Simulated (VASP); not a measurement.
# GaICl₂: screened Coulomb integrals of an active space by constrained RPA

GaICl₂, molecule in box, 4 atoms in the cell. PBE, constrained RPA for the effective Coulomb interaction; PAW potentials Cl_GW, Ga_d_GW, I_GW (PBE set).

Room added around the molecule (Å): 8; Target states: HOMO-1 to LUMO+1; Empty bands asked for: 402; Cutoff of the response function (eV): 80.

## Input

INCAR.step1:
```
SYSTEM = GaICl2
ALGO = Normal
EDIFF = 1E-7
ENCUT = 420
GGA = PE
ISMEAR = -1
LASPH = .TRUE.
LCHARG = .FALSE.
LWAVE = .TRUE.
NELM = 150
PREC = Accurate
SIGMA = 0.02
```

INCAR.step2, as INCAR.step1 but for:
```
- NELM = 150
+ LOPTICS = .TRUE.
+ NBANDS = 419
+ NELM = 40
+ NELMIN = 12
```

INCAR.step3:
```
ENCUT = 420
PREC = Accurate
ISMEAR = -1
SIGMA = 0.02
LASPH = T
GGA = PE
ALGO = CRPA
NBANDS = 420
ENCUTGW = 80
PRECFOCK = Fast
LOCALIZED_BASIS = BLOCH
LWAVE = F
LCHARG = F
NCRPA_BANDS = 16 17 18 19
NTARGET_STATES = 16 17 18 19
```

KPOINTS:
```
k-points
0
Gamma
  1 1 1
```

POSCAR:
```
GaICl2
1.0
   10.5900000000      0.0000000000      0.0000000000
    0.0000000000     11.8500000000      0.0000000000
    0.0000000000      0.0000000000     10.6600000000
Cl Ga I
2 1 1
Direct
    0.6221671400      0.5408818600      0.6246904300
    0.4523560000      0.3374641300      0.4330956800
    0.4881539300      0.5079704600      0.4815853600
    0.3778328600      0.6625358700      0.3753095700
```

Commands (each step's output is kept before the next begins):
```
cat potpaw_PBE.64/Cl_GW/POTCAR potpaw_PBE.64/Ga_d_GW/POTCAR potpaw_PBE.64/I_GW/POTCAR > POTCAR
cp INCAR.step1 INCAR
mpirun -np 4 vasp_std > vasp.out
cp INCAR.step2 INCAR
mpirun -np 4 vasp_std > vasp.out
cp INCAR.step3 INCAR
mpirun -np 4 vasp_std > vasp.out
```

## Result

- Screened Coulomb integral, mean over all pairs of target states (eV): 5.67
- Bare Coulomb integral, mean over all pairs (eV): 7.10
- Screened exchange between different states, mean (eV): 0.25
- Bare exchange between different states, mean (eV): 0.41

Target levels:

| Band | Energy (eV) | Occupation |
|---|---|---|
| 16 | -6.66 | 1.00 |
| 17 | -6.46 | 1.00 |
| 18 | -2.59 | 0.00 |
| 19 | -1.82 | 0.00 |

Screened density-density integrals (eV):

| Band | 16 | 17 | 18 | 19 |
|---|---|---|---|---|
| 16 | 7.24 | 6.48 | 5.19 | 5.10 |
| 17 | 6.48 | 7.23 | 5.19 | 4.92 |
| 18 | 5.19 | 5.19 | 5.53 | 5.49 |
| 19 | 5.10 | 4.92 | 5.49 | 6.00 |

Screened exchange integrals (eV):

| Band | 16 | 17 | 18 | 19 |
|---|---|---|---|---|
| 16 | 7.24 | 0.37 | 0.14 | 0.30 |
| 17 | 0.37 | 7.23 | 0.15 | 0.04 |
| 18 | 0.14 | 0.15 | 5.53 | 0.50 |
| 19 | 0.30 | 0.04 | 0.50 | 6.00 |

Bare density-density integrals (eV):

| Band | 16 | 17 | 18 | 19 |
|---|---|---|---|---|
| 16 | 9.83 | 8.82 | 6.22 | 5.90 |
| 17 | 8.82 | 9.92 | 6.19 | 5.61 |
| 18 | 6.22 | 6.19 | 6.89 | 6.86 |
| 19 | 5.90 | 5.61 | 6.86 | 7.69 |

VASP 6.6.1 took 156 s on 4 cores (Intel Xeon Platinum 8259CL @ 2.50GHz (Skylake/Cascade Lake)), a shared host.
